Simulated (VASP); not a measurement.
A VASP 6.6.1 single-point calculation on LaAs

INCAR

```
LREAL = .FALSE.
ISIF = 2
IBRION = -1
ENCUT = 520
ISMEAR = 2
PREC = Accurate
LASPH = .TRUE.
NBANDS = 15
LWAVE = .FALSE.
EDIFF = 1E-7
GGA = PE
LCHARG = .FALSE.
NSW = 0
SIGMA = 0.2
NELM = 120
```

KPOINTS

```
KPOINTS created by Atomic Simulation Environment
0
Gamma
6 6 6
0 0 0
```

POSCAR

```
La As
 1.0000000000000000
     0.0000000000000000    3.4001315603000002    3.5075757176000000
     3.4001315603000002    0.0000000000000000    3.5075757176000000
     3.4001315603000002    3.4001315603000002    0.0000000000000000
 La  As
   1   1
Cartesian
  0.0000000000000000  0.0000000000000000  0.0000000000000000
  1.7000657801500001  1.7000657801500001  1.7537878588000000
```

The recommended PBE PAW datasets give the neutral cell 16 valence electrons.

Command

```
mpirun -np 1 vasp_std
```

OSZICAR

```
N       E                     dE             d eps       ncg     rms          rms(c)
DAV:   1     0.139961855027E+03    0.13996E+03   -0.54958E+03   900   0.118E+03
DAV:   2     0.402532546949E+01   -0.13594E+03   -0.12523E+03  1198   0.180E+02
DAV:   3    -0.115761347723E+02   -0.15601E+02   -0.15174E+02  1276   0.103E+02
DAV:   4    -0.123833391812E+02   -0.80720E+00   -0.80537E+00  1718   0.184E+01
DAV:   5    -0.124028847635E+02   -0.19546E-01   -0.19539E-01  1195   0.288E+00    0.383E+00
DAV:   6    -0.117587767939E+02    0.64411E+00   -0.19957E+00  1483   0.557E+00    0.215E+00
DAV:   7    -0.117050309410E+02    0.53746E-01   -0.30853E-01  1573   0.282E+00    0.104E+00
DAV:   8    -0.117176668354E+02   -0.12636E-01   -0.61803E-02  1585   0.223E+00    0.329E-01
DAV:   9    -0.117201429420E+02   -0.24761E-02   -0.20794E-02  1784   0.141E+00    0.157E-01
DAV:  10    -0.117195052639E+02    0.63768E-03   -0.36304E-03  1484   0.406E-01    0.772E-02
DAV:  11    -0.117197070447E+02   -0.20178E-03   -0.51316E-04  1452   0.146E-01    0.101E-02
DAV:  12    -0.117197222532E+02   -0.15209E-04   -0.41625E-05  1227   0.478E-02    0.507E-03
DAV:  13    -0.117197260718E+02   -0.38186E-05   -0.10713E-05  1380   0.201E-02    0.282E-03
DAV:  14    -0.117197261637E+02   -0.91927E-07   -0.12157E-06  1315   0.573E-03    0.539E-04
DAV:  15    -0.117197262429E+02   -0.79157E-07   -0.90095E-08  1152   0.224E-03
   1 F= -.11719726E+02 E0= -.11719689E+02  d E =-.147678E-03
```

Standard output (part)

```
POSCAR found type information on POSCAR LaAs
 POSCAR found :  2 types and       2 ions
 LDA part: xc-table for (Slater+PW92), standard interpolation
 POSCAR, INCAR and KPOINTS ok, starting setup
 WAVECAR not read
 entering main loop
```

From OUTCAR

```
k-points           NKPTS =     30   k-points in BZ     NKDIM =     30   number of bands    NBANDS=     15

   NELECT =      16.0000    total number of electrons

   dimension x,y,z NGX =    36 NGY =   36 NGZ =   36
   dimension x,y,z NGXF=    72 NGYF=   72 NGZF=   72

  energy-cutoff  :      520.00
  volume of cell :       81.10
      direct lattice vectors                 reciprocal lattice vectors
     0.000000000  3.400131560  3.507575718    -0.147053133  0.147053133  0.142548598
     3.400131560  0.000000000  3.507575718     0.147053133 -0.147053133  0.142548598
     3.400131560  3.400131560  0.000000000     0.147053133  0.147053133 -0.142548598

 k-points in reciprocal lattice and weights: KPOINTS created by Atomic Simulation Env
   0.00000000  0.00000000  0.00000000       0.005
   0.16666667 -0.00000000  0.00000000       0.037
   0.33333333 -0.00000000  0.00000000       0.037
   0.50000000 -0.00000000  0.00000000       0.019
   0.16666667  0.16666667  0.00000000       0.009
   0.33333333  0.16666667  0.00000000       0.037
   0.50000000  0.16666667  0.00000000       0.037
  -0.33333333  0.16666667  0.00000000       0.037
   ...

 E-fermi :   3.1493

 k-point     1 :       0.0000    0.0000    0.0000
  band No.  band energies     occupation
      1     -29.1856      2.00000
      2     -12.8411      2.00000
      3     -12.8411      2.00000
      4     -12.8372      2.00000
      5      -5.9188      2.00000
      6       1.9008      2.00000
      7       1.9427      2.00000
      8       1.9427      2.00000
      9       4.5532      0.00000
     10       5.5294      0.00000
     11       5.5465      0.00000
     12       5.5465      0.00000
     13       5.6683      0.00000
     14       5.6735      0.00000
     15       5.6735      0.00000

 k-point     2 :       0.1667   -0.0000    0.0000
  band No.  band energies     occupation
      1     -29.1833      2.00000
      2     -12.8977      2.00000
      3     -12.8469      2.00000
      4     -12.8457      2.00000
      5      -5.8009      2.00000
      6       1.7432      2.00000
      7       2.0117      2.00000
      8       2.0479      2.00000
      9       4.9695      0.00000
     10       5.4491      0.00000
     11       5.5018      0.00000
     12       5.5266      0.00000
     13       5.6287      0.00000
     14       5.6394      0.00000
     15       5.6731      0.00000

 k-point     3 :       0.3333   -0.0000    0.0000
  band No.  band energies     occupation
      1     -29.1787      2.00000
      2     -13.0085      2.00000
      3     -12.8603      2.00000
      4     -12.8584      2.00000
      5      -5.5798      2.00000
      6       1.7175      2.00000
      7       2.1752      2.00000
      8       2.2413      2.00000
      9       5.2522      0.00000
     10       5.4046      0.00000
     11       5.4393      0.00000
     12       5.4992      0.00000
     13       5.6307      0.00000
     14       5.6336      0.00000
     15       5.6756      0.00000

 ...

  Total       -0.5325334     -0.5325334     -0.6326087      0.0000000      0.0000000      0.0000000
  in kB      -10.5203195    -10.5203195    -12.4973301      0.0000000      0.0000000      0.0000000
  external PRESSURE =     -11.1793231 kB  Pullay stress =       0.0000000 kB

 POSITION                                       TOTAL-FORCE (eV/Angst)
 -----------------------------------------------------------------------------------
      0.00000      0.00000      0.00000        -0.000000     -0.000000     -0.000000
      1.70007      1.70007      1.75379         0.000000      0.000000      0.000000
 -----------------------------------------------------------------------------------
    total drift:                                0.000000      0.000000      0.000000

  FREE ENERGIE OF THE ION-ELECTRON SYSTEM (eV)
  ---------------------------------------------------
  free  energy   TOTEN  =       -11.7197262429 eV

  energy  without entropy=      -11.7195785648  energy(sigma->0) =      -11.71968932
```

It converged. Results: gap between bands v and c on the k mesh 1.42 eV; least direct gap on the k mesh 1.42 eV; pressure -1.1 GPa. Band v is the last that the valence electrons fill when counted band by band, and c is the next.

On sound settings PBE gives a gap of 1.42 eV on its mesh and a pressure of -1.1 GPa for the intended cell.

The run took about 46 s on one core of a shared host (Intel Xeon Platinum 8488C) and held 0.23 GiB at most.
